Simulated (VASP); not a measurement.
These are r2SCAN meta-GGA, VASP's PBE PAW potentials (set 64) (plane waves; VASP) values and carry that method's errors.

VASP input:

### INCAR
```
# general
SYSTEM   =  GaFe3
PREC     =  Accurate
ENCUT    =  400   # plane-wave cut-off (eV)
LREAL    =  .FALSE.
LASPH    =  .TRUE.   # aspherical one-centre terms

# electronic loop
EDIFF    =  1E-6   # SCF stop (eV)
NELM     =  100   # most electronic steps
ALGO     =  Normal   # blocked Davidson
LMAXMIX  =  4   # l cut-off of mixed one-centre charges
LMIXTAU  =  .TRUE.

# smearing
ISMEAR   =  1   # Methfessel-Paxton
SIGMA    =  0.1

# functional
METAGGA  =  R2SCAN

# spin
ISPIN    =  2

# ions
IBRION   =  2   # conjugate gradients
NSW      =  60
ISIF     =  3
EDIFFG   =  -0.02   # ionic stop

# output
LWAVE    =  .FALSE.
LCHARG   =  .FALSE.
LORBIT   =  10
```

POSCAR:
```
GaFe3
1
    3.5958049757     0.0000000000     0.0000000000
    0.0000000000     3.5958049757     0.0000000000
   -0.0000000000     0.0000000000     3.5958049757
Ga Fe
1 3
Direct
  0.0000000000   0.0000000000   0.0000000000
  0.0000000000   0.5000000000   0.5000000000
  0.5000000000   0.0000000000   0.5000000000
  0.5000000000   0.5000000000   0.0000000000
```

**KPOINTS**
```
Automatic mesh
0
Gamma
8 8 8
0 0 0
```

POTCAR, in this order: Ga_d Fe (PBE.64 set). Program: vasp_std. The INCAR's line for the spin-polarised start is left out here.

What VASP printed:

OUTCAR:
```
 ion  position               nearest neighbor table
   1  0.000  0.000  0.000-   2 2.54   3 2.54   4 2.54   2 2.54   3 2.54   2 2.54   4 2.54   2 2.54
                             3 2.54   4 2.54   3 2.54   4 2.54
   2  0.000  0.500  0.500-   1 2.54   3 2.54   4 2.54   1 2.54   4 2.54   1 2.54   3 2.54   1 2.54
                             3 2.54   4 2.54   4 2.54   3 2.54
   3  0.500  0.000  0.500-   1 2.54   2 2.54   4 2.54   1 2.54   4 2.54   2 2.54   4 2.54   4 2.54
                             1 2.54   2 2.54   1 2.54   2 2.54
   4  0.500  0.500  0.000-   1 2.54   2 2.54   3 2.54   2 2.54   3 2.54   1 2.54   3 2.54   3 2.54
                             1 2.54   2 2.54   2 2.54   1 2.54
  LATTYP: Found a simple cubic cell.
 ALAT       =     3.5958049757
 Subroutine PRICEL returns:
 Original cell was already a primitive cell.
 Subroutine GETGRP returns: Found 48 space group operations
The static configuration has the point symmetry O_h .
The dynamic configuration has the point symmetry O_h .
The overall configuration has the point symmetry O_h .
 Subroutine INISYM returns: Found 48 space group operations
 Subroutine IBZKPT returns following result:
 Found     35 irreducible k-points:

 Following reciprocal coordinates:
            Coordinates               Weight
  0.000000  0.000000  0.000000      1.000000
  0.125000  0.000000  0.000000      6.000000
...
```

### OSZICAR
```
       N       E                     dE             d eps       ncg     rms          rms(c)
DAV:   1     0.212873979872E+03    0.21287E+03   -0.14781E+04  3922   0.200E+03
DAV:   2    -0.373303885149E+02   -0.25020E+03   -0.23937E+03  3640   0.420E+02
DAV:   3    -0.607913594602E+02   -0.23461E+02   -0.22105E+02  3822   0.137E+02
DAV:   4    -0.614218496086E+02   -0.63049E+00   -0.62443E+00  4142   0.247E+01
DAV:   5    -0.614373889519E+02   -0.15539E-01   -0.15529E-01  4312   0.370E+00    0.217E+01
DAV:   6    -0.565664215953E+02    0.48710E+01   -0.56382E+01  4216   0.999E+01    0.176E+01
DAV:   7    -0.549118388925E+02    0.16546E+01   -0.82859E+00  4088   0.435E+01    0.795E+00
DAV:   8    -0.550318484875E+02   -0.12001E+00   -0.65980E-01  4280   0.660E+00    0.337E+00
DAV:   9    -0.550112661979E+02    0.20582E-01   -0.12562E-01  4114   0.367E+00    0.114E+00
DAV:  10    -0.550175551687E+02   -0.62890E-02   -0.28448E-02  4780   0.187E+00    0.200E-01
DAV:  11    -0.550184328983E+02   -0.87773E-03   -0.21077E-03  3898   0.516E-01    0.118E-01
DAV:  12    -0.550184265486E+02    0.63497E-05   -0.28392E-04  4068   0.204E-01    0.625E-02
DAV:  13    -0.550184541329E+02   -0.27584E-04   -0.49261E-05  4066   0.617E-02    0.167E-02
DAV:  14    -0.550184640408E+02   -0.99080E-05   -0.18139E-05  3984   0.400E-02    0.148E-02
DAV:  15    -0.550184609867E+02    0.30542E-05   -0.23577E-06  3522   0.153E-02    0.466E-03
DAV:  16    -0.550184593011E+02    0.16855E-05   -0.39839E-07  1930   0.746E-03    0.869E-04
DAV:  17    -0.550184595365E+02   -0.23538E-06   -0.11919E-07  1910   0.315E-03
   1 F= -.55018460E+02 E0= -.55018864E+02  d E =-.550185E+02  mag=     7.1803
       N       E                     dE             d eps       ncg     rms          rms(c)
DAV:   1    -0.566782723820E+02   -0.16598E+01   -0.30311E+01  3640   0.839E+01    0.109E+01
DAV:   2    -0.553711475568E+02    0.13071E+01   -0.79755E+00  3708   0.410E+01    0.104E+01
DAV:   3    -0.551120982784E+02    0.25905E+00   -0.74639E-01  3902   0.135E+01    0.325E+00
DAV:   4    -0.550534473303E+02    0.58651E-01   -0.10005E-01  4974   0.368E+00    0.125E+00
DAV:   5    -0.550206515128E+02    0.32796E-01   -0.33622E-02  4344   0.213E+00    0.255E-01
DAV:   6    -0.550181357989E+02    0.25157E-02   -0.46278E-03  4038   0.916E-01    0.961E-02
DAV:   7    -0.550180583935E+02    0.77405E-04   -0.38855E-04  4384   0.243E-01    0.695E-02
DAV:   8    -0.550181081893E+02   -0.49796E-04   -0.32279E-05  4678   0.627E-02    0.282E-02
DAV:   9    -0.550181255771E+02   -0.17388E-04   -0.71835E-06  3888   0.330E-02    0.377E-03
DAV:  10    -0.550181257224E+02   -0.14525E-06   -0.75403E-07  2068   0.973E-03
   2 F= -.55018126E+02 E0= -.55017631E+02  d E =0.333814E-03  mag=     7.3764
       N       E                     dE             d eps       ncg     rms          rms(c)
DAV:   1    -0.554881154765E+02   -0.46999E+00   -0.76523E+00  3640   0.394E+01    0.558E+00
DAV:   2    -0.551159870740E+02    0.37213E+00   -0.18971E+00  3692   0.208E+01    0.489E+00
DAV:   3    -0.550724827394E+02    0.43504E-01   -0.14494E-01  3914   0.620E+00    0.168E+00
DAV:   4    -0.550575312953E+02    0.14951E-01   -0.18551E-02  4924   0.152E+00    0.585E-01
DAV:   5    -0.550499378184E+02    0.75935E-02   -0.74501E-03  4300   0.995E-01    0.140E-01
DAV:   6    -0.550492218040E+02    0.71601E-03   -0.12774E-03  4128   0.474E-01    0.530E-02
DAV:   7    -0.550492296069E+02   -0.78030E-05   -0.30746E-05  5136   0.543E-02    0.358E-02
DAV:   8    -0.550492153792E+02    0.14228E-04   -0.45901E-06  4244   0.191E-02    0.114E-02
DAV:   9    -0.550492127322E+02    0.26470E-05   -0.18304E-06  2418   0.153E-02    0.131E-03
DAV:  10    -0.550492129864E+02   -0.25414E-06   -0.25709E-07  1848   0.568E-03
   3 F= -.55049213E+02 E0= -.55049104E+02  d E =-.307534E-01  mag=     7.2546
```

File OUTCAR:
```
------------------------ aborting loop because EDIFF is reached ----------------------------------------
  FORCE on cell =-STRESS in cart. coord.  units (eV):
  Direction    XX          YY          ZZ          XY          YZ          ZX
  --------------------------------------------------------------------------------------
  Total        0.0062860      0.0062860      0.0062860     -0.0000000     -0.0000000     -0.0000000
  in kB        0.2095531      0.2095531      0.2095531     -0.0000000     -0.0000000     -0.0000000
  external PRESSURE =       0.2095531 kB  Pullay stress =       0.0000000 kB
  volume of cell :       48.06
      direct lattice vectors                 reciprocal lattice vectors
     3.635772375  0.000000000  0.000000000     0.275044721  0.000000000  0.000000000
    -0.000000000  3.635772375  0.000000000    -0.000000000  0.275044721  0.000000000
    -0.000000000 -0.000000000  3.635772375    -0.000000000 -0.000000000  0.275044721
 POSITION                                       TOTAL-FORCE (eV/Angst)
 -----------------------------------------------------------------------------------
      0.00000      0.00000      0.00000        -0.000000      0.000000      0.000000
     -0.00000      1.81789      1.81789         0.000000     -0.000000      0.000000
      1.81789      0.00000      1.81789        -0.000000     -0.000000      0.000000
      1.81789      1.81789      0.00000        -0.000000      0.000000      0.000000
 -----------------------------------------------------------------------------------
    total drift:                                0.000000     -0.000000     -0.000000
  FREE ENERGIE OF THE ION-ELECTRON SYSTEM (eV)
  ---------------------------------------------------
  free  energy   TOTEN  =       -55.0492129864 eV

  energy  without entropy=      -55.0488852961  energy(sigma->0) =      -55.04910376

 total charge

# of ion       s       p       d       tot
------------------------------------------
    1        0.874   0.957  10.026  11.857
    2        0.452   0.541   6.216   7.209
    3        0.452   0.541   6.216   7.209
    4        0.452   0.541   6.216   7.209
--------------------------------------------------
tot          2.230   2.580  28.675  33.485

 magnetization (x)

# of ion       s       p       d       tot
------------------------------------------
    1       -0.018  -0.207   0.005  -0.220
    2        0.002  -0.046   2.593   2.549
    3        0.002  -0.046   2.593   2.549
    4        0.002  -0.046   2.593   2.549
--------------------------------------------------
tot         -0.011  -0.346   7.785   7.428

 reached required accuracy - stopping structural energy minimisation
```
(Selected blocks of OUTCAR.)

File CONTCAR:
```
GaFe3
   1.00000000000000
     3.6357723750139708    0.0000000000000000    0.0000000000000000
    -0.0000000000000000    3.6357723750139708    0.0000000000000000
    -0.0000000000000000   -0.0000000000000000    3.6357723750139708
  Ga              Fe
     1     3
Direct
     0.0000000000000000    0.0000000000000000    0.0000000000000000
     0.0000000000000000    0.5000000000000000    0.5000000000000000
     0.5000000000000000    0.0000000000000000    0.5000000000000000
     0.5000000000000000    0.5000000000000000    0.0000000000000000
```

File OUTCAR:
```
 val. band max:        6.6871272708   @ k =   0.5000   0.1250   0.1250

 cond. band min:       6.6891162526   @ k =   0.5000   0.3750   0.3750


 Fermi energy:         6.6881160210

 spin component 1

 k-point     1 :       0.0000    0.0000    0.0000
  band No.  band energies     occupation
      1      -8.4651      1.00000
      2      -8.4651      1.00000
      3      -8.4202      1.00000
      4      -8.4202      1.00000
      5      -8.4202      1.00000
      6      -4.2160      1.00000
      7       0.7987      1.00000
      8       2.0939      1.00000
      9       2.0939      1.00000
     10       2.3401      1.00000
     11       2.3401      1.00000
     12       2.3401      1.00000
     13       4.0745      1.00000
     14       4.0745      1.00000
     15       4.0745      1.00000
     16       4.7002      1.00000
     17       4.7002      1.00000
     18       5.3262      1.00000
     19       5.9524      1.00000
     20       5.9524      1.00000
     21       5.9524      1.00000
     22       7.1097     -0.00000
     23       7.1097     -0.00000
     24       7.1097     -0.00000
     25      12.1845      0.00000
     26      14.1052      0.00000

 k-point     2 :       0.1250    0.0000    0.0000
  band No.  band energies     occupation
      1      -8.4614      1.00000
      2      -8.4527      1.00000
      3      -8.4190      1.00000
      4      -8.4183      1.00000
      5      -8.4183      1.00000
      6      -4.0270      1.00000
      7       0.8859      1.00000
      8       1.9888      1.00000
      9       2.2047      1.00000
     10       2.3590      1.00000
     11       2.3590      1.00000
     12       2.3808      1.00000
     13       3.9714      1.00000
     14       3.9715      1.00000
     15       4.0245      1.00000
     16       4.5990      1.00000
     17       4.6975      1.00000
     18       5.2500      1.00000
     19       5.5776      1.00000
     20       5.5776      1.00000
...
```

Energy and stress use the plane-wave basis of the starting cell. The run has a spin-polarised start.

The structure comes from a computed database's GaFe3 entry (Pm-3m); how it stands against other phases isn't given here. This run relaxes it. Symmetry was kept, so distortions that lower it aren't found. The start is the result of an earlier pass.
